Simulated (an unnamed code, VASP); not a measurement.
## PtF2 in VASP and in the unnamed code

```xyz
3
Lattice="2.8620 -3.2370 0.0000 2.8620 3.2370 0.0000 0.0000 0.0000 3.1215" Properties=species:S:1:pos:R:3 pbc="T T T"
Pt    2.8620    0.0000    0.5007
F     4.1452    0.0000    2.0615
F     1.5788    0.0000    2.0615
```

Alike in both runs: functional PBE; k mesh 6 × 6 × 4; occupations gaussian, width 0.1 eV; no spin polarisation.

The unnamed code relaxed the structure, and its values are those at the end. VASP's run is a single point on that final structure, the one shown.

|  | VASP | unnamed code |
| --- | --- | --- |
| version | VASP 6.6.1 | unnamed code |
| potentials or method | VASP PAW PBE potentials, release 64 (Pt, F) | scalar-relativistic, plane waves, PAW |
| plane-wave cutoff (eV) | 520 | 420 |
| valence electrons in the cell | 24 | 32 |

```csv
,VASP,unnamed code,unnamed code less VASP
gap on the k mesh at the Fermi level (eV),1.10,1.21,+0.104
least direct gap on the mesh (eV),1.21,1.33,+0.126
pressure (GPa),0.4,0.1,-0.30
rms of the force components (eV/Å),0.049,0.003,-0.0456
```

With one functional, cell and mesh, what is left measures potentials, basis and numerics. The two sets of potentials don't hold the same shells in valence.

Caveats: the k mesh is coarse (spacing up to 0.50 Å⁻¹), so the values aren't converged; spin-orbit coupling is left out, which moves the levels of the heavy elements. A k mesh can miss the band edges.

Run times:

|  | VASP | unnamed code |
| --- | --- | --- |
| wall time | not given | 51 s |
| run on | 1 core | 1 thread |
| processor | Intel Xeon 6975P-C (Granite Rapids) | AMD EPYC 9R14 (Zen 4) |
| launch command | `mpirun -np 1 vasp_std > vasp.out` | `dft run input.yaml --threads 1 --pin off --max-ram 2560MiB --backend cpu --events-out ev --progress --plain --runs-dir out` |

Each time is that of a single run on a shared host, so it is rough. The unnamed code's time covers its whole relaxation, of 31 steps. The unnamed code was a development build.
